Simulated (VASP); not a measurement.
# ZrAs (P6/mmm) in VASP: notebook

ZrAs is run at these levels: PBE; tasks: single point.

Program: VASP 6.6.1. These are calculated values, not measurements. Logs are shortened: lines on timing, memory, paths and dates and some standing lists are left out, and cuts for length are marked.

### Step 1. The cell of the first run

Symmetry: P6/mmm, No. 191, hexagonal system. The conventional cell has a = 3.040 Å, b = 3.040 Å, c = 5.291 Å, α = 90.00°, β = 90.00°, γ = 120.00°. Within 3.5 Å of Zr (site symmetry 6/mmm) lie 2 As at 2.65 Å and 6 Zr at 3.04 Å. As (site symmetry 6/mmm) has 2 Zr at 2.65 Å and 6 As at 3.04 Å within 3.5 Å.

### Step 2. Single point, PBE

Contents of INCAR:

```
  PREC = Accurate
  ENCUT = 500
  EDIFF = 1E-6
  ISMEAR = -1
  SIGMA = 0.05
  LREAL = F
  LASPH = T
  NELM = 120
  ALGO = Normal
  ISIF = 2
  LWAVE = F
  LCHARG = T
  GGA = PE
  LELF = T
  LVHAR = T
  NBANDS = 16
  GGA_COMPAT = F
```

Contents of KPOINTS:

```
regular mesh
0
Gamma
  10 10 5
```

Contents of POSCAR:

```
ZrAs
1.0
    3.0404393642      0.0000000000      0.0000000000
   -1.5202196821      2.6330980726      0.0000000000
    0.0000000000      0.0000000000      5.2908229401
Zr As
1 1
Direct
    0.0000000000      0.0000000000      0.0000000000
    0.0000000000      0.0000000000      0.5000000000
```

Potentials or basis: VASP PAW PBE potentials, release 64 (Zr_sv, As).

Run with:

```console
$ cat potpaw_PBE.64/Zr_sv/POTCAR potpaw_PBE.64/As/POTCAR > POTCAR
$ mpirun -np 1 vasp_std > vasp.out
```

OUTCAR:

```text
PREC = Accurate
   ENCUT = 500
   EDIFF = 1E-6
   ISMEAR = -1
   LREAL = F
   LASPH = T
   NELM = 120
   ISIF = 2
   GGA = PE

 ion  position               nearest neighbor table
   1  0.000  0.000  0.000-   2 2.65   2 2.65
   2  0.000  0.000  0.500-   1 2.65   1 2.65

  LATTYP: Found a hexagonal cell.
 ALAT       =     3.0404393642
 C/A-ratio  =     1.7401507829

  Lattice vectors:

 A1 = (   3.0404393642,   0.0000000000,   0.0000000000)
 A2 = (  -1.5202196821,   2.6330980726,   0.0000000000)
 A3 = (   0.0000000000,   0.0000000000,   5.2908229401)

Analysis of symmetry for initial positions (statically):
=====================================================================
 Subroutine PRICEL returns:
 Original cell was already a primitive cell.

 Routine SETGRP: Setting up the symmetry group for a
 hexagonal supercell.

 Subroutine GETGRP returns: Found 24 space group operations
 (whereof 24 operations were pure point group operations)
 out of a pool of 24 trial point group operations.

The static configuration has the point symmetry D_6h.

Analysis of symmetry for dynamics (positions and initial velocities):
=====================================================================
 Subroutine PRICEL returns:
 Original cell was already a primitive cell.

 Routine SETGRP: Setting up the symmetry group for a
 hexagonal supercell.

 Subroutine GETGRP returns: Found 24 space group operations
 (whereof 24 operations were pure point group operations)
 out of a pool of 24 trial point group operations.

The dynamic configuration has the point symmetry D_6h.

 Subroutine INISYM returns: Found 24 space group operations
 (whereof 24 operations are pure point group operations),
 and found     1 'primitive' translations

----------------------------------------------------------------------------------------

                                     Primitive cell

  volume of cell :      42.3571

  direct lattice vectors                    reciprocal lattice vectors
     3.040439364  0.000000000  0.000000000     0.328899833  0.189890382  0.000000000
    -1.520219682  2.633098073  0.000000000     0.000000000  0.379780765  0.000000000
     0.000000000  0.000000000  5.290822940     0.000000000  0.000000000  0.189006514

  length of vectors
     3.040439364  3.040439663  5.290822940     0.379780802  0.379780765  0.189006514

  position of ions in fractional coordinates (direct lattice)
     0.000000000  0.000000000  0.000000000
     0.000000000  0.000000000  0.500000000

  ion indices of the primitive-cell ions
   primitive index   ion index
                 1           1
                 2           2

----------------------------------------------------------------------------------------

 KPOINTS: regular mesh

Automatic generation of k-mesh.
 Grid dimensions read from file:
 generate k-points for:   10   10    5

 Generating k-lattice:

  Cartesian coordinates                     Fractional coordinates (reciprocal lattice)
     0.032889983  0.018989038  0.000000000     0.100000000  0.000000000  0.000000000
     0.000000000  0.037978076  0.000000000     0.000000000  0.100000000  0.000000000
     0.000000000  0.000000000  0.037801303     0.000000000  0.000000000  0.200000000

  Length of vectors
     0.037978080  0.037978076  0.037801303

  Shift w.r.t. Gamma in fractional coordinates (k-lattice)
     0.000000000  0.000000000  0.000000000

 Subroutine IBZKPT returns following result:
 ===========================================

 Found     42 irreducible k-points:

 Following reciprocal coordinates:
            Coordinates               Weight
  0.000000  0.000000  0.000000      1.000000
  0.100000  0.000000  0.000000      6.000000
  0.200000  0.000000  0.000000      6.000000
  0.300000 -0.000000  0.000000      6.000000
  0.400000 -0.000000  0.000000      6.000000
  0.500000 -0.000000  0.000000      3.000000
[... 16 lines left out ...]
  0.300000  0.100000  0.200000     24.000000
  0.400000  0.100000  0.200000     24.000000
 [... further k-points ...]
   k-points           NKPTS =     42   k-points in BZ     NKDIM =     42   number of bands    NBANDS=     16
   number of dos      NEDOS =    301   number of ions     NIONS =      2
   total plane-waves  NPLWV =  23040
   dimension x,y,z NGX =    24 NGY =   24 NGZ =   40
   dimension x,y,z NGXF=    48 NGYF=   48 NGZF=   80
   ions per type =               1   1
   NGX,Y,Z   is equivalent  to a cutoff of  13.12, 13.12, 12.57 a.u.
   NGXF,Y,Z  is equivalent  to a cutoff of  26.25, 26.25, 25.14 a.u.
 SYSTEM =  unknown system
   PREC   = accura    normal or accurate (medium, high low for compatibility)
   ISTART =      0    job   : 0-new  1-cont  2-samecut
   ICHARG =      2    charge: 1-file 2-atom 10-const
   ISPIN  =      1    spin polarized calculation?
   LNONCOLLINEAR =      F non collinear calculations
   LSORBIT =      F    spin-orbit coupling
   LASPH  =      T    aspherical Exc in radial PAW
   ENCUT  =  500.0 eV  36.75 Ry    6.06 a.u.   5.54  5.54  9.65*2*pi/ulx,y,z
   NELM   =    120;   NELMIN=  2; NELMDL= -5     # of ELM steps
   EDIFF  = 0.1E-05   stopping-criterion for ELM
   LREAL  =      F    real-space projection
   EDIFFG = 0.1E-04   stopping-criterion for IOM
   NSW    =      0    number of steps for IOM
   IBRION =     -1    ionic relax: 0-MD 1-quasi-New 2-CG
   NFREE  =      0    steps in history (QN), initial steepest desc. (CG)
   ISIF   =      2    stress and relaxation
   ISYM   =      2    0-nonsym 1-usesym 2-fastsym
   POTIM  = 0.5000    time-step for ionic-motion
   TEBEG  =    0.0;   TEEND  =   0.0 temperature during run
   PSTRESS=    0.0 pullay stress
   NELECT =      17.0000    total number of electrons
   NUPDOWN=      -1.0000    fix difference up-down
   EMIN   =  10.00;   EMAX   =-10.00  energy-range for DOS
   EFERMI =   0.00;   METHOD = LEGACY
   ISMEAR =    -1;   SIGMA  =   0.05  broadening in eV -4-tet -1-fermi 0-gaus
   EFERMI_NEDOS =   21; number of points for ismear=-14 and -15
   IALGO  =     38    algorithm
   IMIX   =      4    mixing-type and parameters
     AMIX     =   0.40;   BMIX     =  1.00
     AMIX_MAG =   1.60;   BMIX_MAG =  1.00
  volume/ion in A,a.u.               =      21.18       142.92
  Fermi-wavevector in a.u.,A,eV,Ry     =   1.207579  2.281994 19.840660  1.458247
  Thomas-Fermi vector in A             =   2.343213
   LORBIT       =      0    0 simple, 1 ext, 2 COOP (PROOUT), +10 PAW based schemes
   GGA     = PE    functional components
   LHFCALC =     F    Hartree Fock is set to
   AEXX    =    0.0000 exact exchange contribution
   IVDW    =     0    specifies the selected vdW correction
   LEPSILON=     F    determine dielectric tensor
   LRPA    =     F    only Hartree local field effects (RPA)
 non-spin polarized calculation
  energy-cutoff  :      500.00
  volume of cell :       42.36
 maximum number of plane-waves:      1099
 NGX is ok and might be reduce to    24
   NGX = 11   NGY = 11   NGZ = 19

 number of electron      16.9999999 magnetization

 Free energy of the ion-electron system (eV)
  ---------------------------------------------------
  ext. energy  EPLUGINS =         0.00000000
  ---------------------------------------------------
  free energy    TOTEN  =       -12.76611664 eV

  energy without entropy =      -12.75023135  energy(sigma->0) =      -12.75817400

 E-fermi :   7.8069     XC(G=0): -10.8433

 val. band max:        7.7905170634   @ k =   0.3000   0.2000   0.0000
 cond. band min:       7.8299604608   @ k =   0.3000   0.1000   0.2000
 fundamental gap:      0.0394433974
 Fermi energy:         7.8069456821

 k-point     1 :       0.0000    0.0000    0.0000
  band No.  band energies     occupation
      1     -40.9716      2.00000
      2     -19.1600      2.00000
      3     -18.3982      2.00000
      4     -18.3982      2.00000
      5      -5.4595      2.00000
      6       4.0481      2.00000
[... 8 lines left out ...]
     15      16.4740      0.00000
     16      19.1195      0.00000

 k-point     2 :       0.1000    0.0000    0.0000
  band No.  band energies     occupation
      1     -40.9553      2.00000
      2     -19.1418      2.00000
      3     -18.5173      2.00000
      4     -18.4246      2.00000
      5      -5.2693      2.00000
      6       4.1686      2.00000
[... 8 lines left out ...]
     15      17.1843      0.00000
     16      18.6701      0.00000

 k-point     3 :       0.2000    0.0000    0.0000
  band No.  band energies     occupation
      1     -40.9124      2.00000
      2     -19.0937      2.00000
      3     -18.8204      2.00000
      4     -18.4929      2.00000
      5      -4.7122      2.00000
      6       4.5153      2.00000
[... 8 lines left out ...]
     15      17.3670      0.00000
     16      18.3260      0.00000

 k-point     4 :       0.3000   -0.0000    0.0000
  band No.  band energies     occupation
      1     -40.8588      2.00000
      2     -19.1794      2.00000
      3     -19.0336      2.00000
      4     -18.5759      2.00000
      5      -3.8420      2.00000
      6       5.0427      2.00000
[... 8 lines left out ...]
     15      16.3363      0.00000
     16      18.5355      0.00000
[... 324 lines left out ...]
 k-point    22 :       0.2000    0.1000    0.2000
  band No.  band energies     occupation
      1     -40.8775      2.00000
      2     -19.0575      2.00000
      3     -19.0281      2.00000
      4     -18.5785      2.00000
      5      -4.0478      2.00000
      6       4.1545      2.00000
[... 8 lines left out ...]
     15      17.5012      0.00000
     16      18.3918      0.00000

 k-point    23 :       0.3000    0.1000    0.2000
  band No.  band energies     occupation
      1     -40.8286      2.00000
      2     -19.3254      2.00000
      3     -19.0020      2.00000
      4     -18.6753      2.00000
      5      -3.0814      2.00000
      6       4.1631      2.00000
[... 8 lines left out ...]
     15      16.7832      0.00000
     16      17.2915      0.00000

 k-point    24 :       0.4000    0.1000    0.2000
  band No.  band energies     occupation
      1     -40.7981      2.00000
      2     -19.5041      2.00000
      3     -18.9675      2.00000
      4     -18.7342      2.00000
      5      -2.1832      2.00000
      6       2.7705      2.00000
[... 8 lines left out ...]
     15      16.3857      0.00000
     16      17.2348      0.00000

 [... further k-points ...]

------------------------ aborting loop because EDIFF is reached ----------------------------------------

  FORCE on cell =-STRESS in cart. coord.  units (eV):
  Direction    XX          YY          ZZ          XY          YZ          ZX
  --------------------------------------------------------------------------------------
  -------------------------------------------------------------------------------------
  Total        1.2989814      1.2989818      2.0172804      0.0000000      0.0000000     -0.0000000
  in kB       49.1345425     49.1345553     76.3045165      0.0000000      0.0000000     -0.0000000
  external PRESSURE =      58.1912048 kB  Pullay stress =       0.0000000 kB

 VOLUME and BASIS-vectors are now :
 -----------------------------------------------------------------------------
  energy-cutoff  :      500.00
  volume of cell :       42.36
      direct lattice vectors                 reciprocal lattice vectors
     3.040439364  0.000000000  0.000000000     0.328899833  0.189890382  0.000000000
    -1.520219682  2.633098073  0.000000000     0.000000000  0.379780765  0.000000000
     0.000000000  0.000000000  5.290822940     0.000000000  0.000000000  0.189006514

 POSITION                                       TOTAL-FORCE (eV/Angst)
 -----------------------------------------------------------------------------------
      0.00000      0.00000      0.00000        -0.000000      0.000000      0.000000
      0.00000      0.00000      2.64541         0.000000      0.000000      0.000000
 -----------------------------------------------------------------------------------
    total drift:                                0.000000      0.000000     -0.000000

  FREE ENERGIE OF THE ION-ELECTRON SYSTEM (eV)
  ---------------------------------------------------
  free  energy   TOTEN  =       -12.7661166428 eV

  energy  without entropy=      -12.7502313517  energy(sigma->0) =      -12.75817400
```

Run time: 8.5 s. Hardware: 1 thread of Intel Xeon 6975P-C (Granite Rapids), shared host; peak memory 0.17 GiB.

What came out:

```yaml
Free_energy: -12.7661 eV
Pressure: 5.8 GPa
Band_gap_on_the_k_mesh: zero (an odd number of electrons rules out a gap without spin polarisation)
```

Levels at points of the mesh, in eV from the Fermi level:
| k point | band 6 | band 7 | band 8 | band 9 | band 10 | band 11 |
| --- | --- | --- | --- | --- | --- | --- |
| (0.00, 0.00, 0.00) | -3.76 | -3.53 | 1.21 | 1.21 | 2.10 | 3.80 |
| (0.50, 0.00, 0.00) | -5.23 | -2.38 | -1.74 | -0.64 | 1.90 | 2.68 |

Caveat: the cell stands under pressure.

### Step 3. Single point, PBE

This run uses another cell than the first one, of 21.63 Å³/atom.

Contents of INCAR:

```
PREC = Accurate
ENCUT = 500
EDIFF = 1E-6
ISMEAR = -1
SIGMA = 0.05
LREAL = F
LASPH = T
NELM = 120
ALGO = Normal
ISIF = 2
LWAVE = F
LCHARG = F
GGA = PE
NBANDS = 16
GGA_COMPAT = F
```

KPOINTS is that of step 2.

Contents of POSCAR:

```
ZrAs
1.0
    3.0618516145      0.0000000000      0.0000000000
   -1.5309258073      2.6516416278      0.0000000000
    0.0000000000      0.0000000000      5.3280834842
Zr As
1 1
Direct
    0.0000000000      0.0000000000      0.0000000000
    0.0000000000      0.0000000000      0.5000000000
```

Potentials or basis: VASP PAW PBE potentials, release 64 (Zr_sv, As).

Run with:

```console
$ cat potpaw_PBE.64/Zr_sv/POTCAR potpaw_PBE.64/As/POTCAR > POTCAR
$ mpirun -np 1 vasp_std > vasp.out
```

OUTCAR:

```text
PREC = Accurate
   ENCUT = 500
   EDIFF = 1E-6
   ISMEAR = -1
   LREAL = F
   LASPH = T
   NELM = 120
   ISIF = 2
   GGA = PE

 ion  position               nearest neighbor table
   1  0.000  0.000  0.000-   2 2.66   2 2.66
   2  0.000  0.000  0.500-   1 2.66   1 2.66

  LATTYP: Found a hexagonal cell.
 ALAT       =     3.0618516145
 C/A-ratio  =     1.7401507829

  Lattice vectors:

 A1 = (   3.0618516145,   0.0000000000,   0.0000000000)
 A2 = (  -1.5309258073,   2.6516416278,   0.0000000000)
 A3 = (   0.0000000000,   0.0000000000,   5.3280834842)

Analysis of symmetry for initial positions (statically):
=====================================================================
 Subroutine PRICEL returns:
 Original cell was already a primitive cell.

 Routine SETGRP: Setting up the symmetry group for a
 hexagonal supercell.

 Subroutine GETGRP returns: Found 24 space group operations
 (whereof 24 operations were pure point group operations)
 out of a pool of 24 trial point group operations.

The static configuration has the point symmetry D_6h.

Analysis of symmetry for dynamics (positions and initial velocities):
[... 158 lines left out ...]

 E-fermi :   7.5772     XC(G=0): -10.7484

 val. band max:        7.5618422494   @ k =   0.3000   0.2000   0.0000
 cond. band min:       7.6131763049   @ k =   0.3000   0.1000   0.2000
 fundamental gap:      0.0513340554
 Fermi energy:         7.5771927785

 k-point     1 :       0.0000    0.0000    0.0000
  band No.  band energies     occupation
      1     -41.2447      2.00000
      2     -19.4191      2.00000
      3     -18.7028      2.00000
      4     -18.7028      2.00000
      5      -5.5546      2.00000
      6       3.8607      2.00000
[... 433 lines left out ...]
      3     -19.2405      2.00000
      4     -19.0181      2.00000
      5      -2.3850      2.00000
      6       2.6511      2.00000
[... 8 lines left out ...]
     15      16.0747      0.00000
     16      16.8658      0.00000

 [... further k-points ...]

------------------------ aborting loop because EDIFF is reached ----------------------------------------

  FORCE on cell =-STRESS in cart. coord.  units (eV):
  Direction    XX          YY          ZZ          XY          YZ          ZX
  --------------------------------------------------------------------------------------
  -------------------------------------------------------------------------------------
  Total        0.8717410      0.8717412      1.2813933     -0.0000000      0.0000000      0.0000000
  in kB       32.2870278     32.2870363     47.4594877     -0.0000000      0.0000000      0.0000000
  external PRESSURE =      37.3445173 kB  Pullay stress =       0.0000000 kB

 VOLUME and BASIS-vectors are now :
 -----------------------------------------------------------------------------
  energy-cutoff  :      500.00
  volume of cell :       43.26
      direct lattice vectors                 reciprocal lattice vectors
     3.061851615  0.000000000  0.000000000     0.326599759  0.188562434  0.000000000
    -1.530925807  2.651641628  0.000000000     0.000000000  0.377124868  0.000000000
     0.000000000  0.000000000  5.328083484     0.000000000  0.000000000  0.187684747

 POSITION                                       TOTAL-FORCE (eV/Angst)
 -----------------------------------------------------------------------------------
      0.00000      0.00000      0.00000         0.000000      0.000000      0.000000
      0.00000      0.00000      2.66404        -0.000000      0.000000      0.000000
 -----------------------------------------------------------------------------------
    total drift:                               -0.000000      0.000000     -0.000000

  FREE ENERGIE OF THE ION-ELECTRON SYSTEM (eV)
  ---------------------------------------------------
  free  energy   TOTEN  =       -12.7930727750 eV

  energy  without entropy=      -12.7767126610  energy(sigma->0) =      -12.78489272
```

OSZICAR:

```text
N       E                     dE             d eps       ncg     rms          rms(c)
DAV:   1     0.103548861025E+03    0.10355E+03   -0.78737E+03  1344   0.938E+02
DAV:   2    -0.868911055313E+01   -0.11224E+03   -0.10737E+03  1776   0.249E+02
DAV:   3    -0.129949946358E+02   -0.43059E+01   -0.42564E+01  2128   0.409E+01
DAV:   4    -0.130484398696E+02   -0.53445E-01   -0.53406E-01  1648   0.459E+00
DAV:   5    -0.130496228582E+02   -0.11830E-02   -0.11830E-02  2032   0.453E-01    0.113E+01
DAV:   6    -0.128470890565E+02    0.20253E+00   -0.31220E-01  1624   0.438E+00    0.519E+00
DAV:   7    -0.128058243186E+02    0.41265E-01   -0.14815E-01  1696   0.260E+00    0.123E+00
DAV:   8    -0.127921403648E+02    0.13684E-01   -0.28806E-02  1656   0.125E+00    0.451E-01
DAV:   9    -0.127931107113E+02   -0.97035E-03   -0.51637E-03  1560   0.660E-01    0.623E-02
DAV:  10    -0.127930734918E+02    0.37220E-04   -0.17586E-04  1960   0.922E-02    0.230E-02
DAV:  11    -0.127930734031E+02    0.88640E-07   -0.22268E-05  1544   0.366E-02    0.487E-03
DAV:  12    -0.127930727750E+02    0.62810E-06   -0.11949E-06  1440   0.747E-03
   1 F= -.12793073E+02 E0= -.12784893E+02  d E =-.163601E-01
```

Wall time 8.3 s (1 thread of Intel Xeon 6975P-C (Granite Rapids), shared host); peak memory 0.17 GiB.

What came out:

| Property | Result |
| --- | --- |
| Free energy | -12.7931 eV |
| Pressure | 3.7 GPa |
| Band gap on the k mesh | zero (an odd number of electrons rules out a gap without spin polarisation) |

Levels at points of the mesh, in eV from the Fermi level:
| k point | band 6 | band 7 | band 8 | band 9 | band 10 | band 11 |
| --- | --- | --- | --- | --- | --- | --- |
| (0.00, 0.00, 0.00) | -3.72 | -3.52 | 1.19 | 1.19 | 2.05 | 3.72 |
| (0.50, 0.00, 0.00) | -5.11 | -2.32 | -1.66 | -0.67 | 1.85 | 2.64 |

Caveat: the cell stands under pressure.
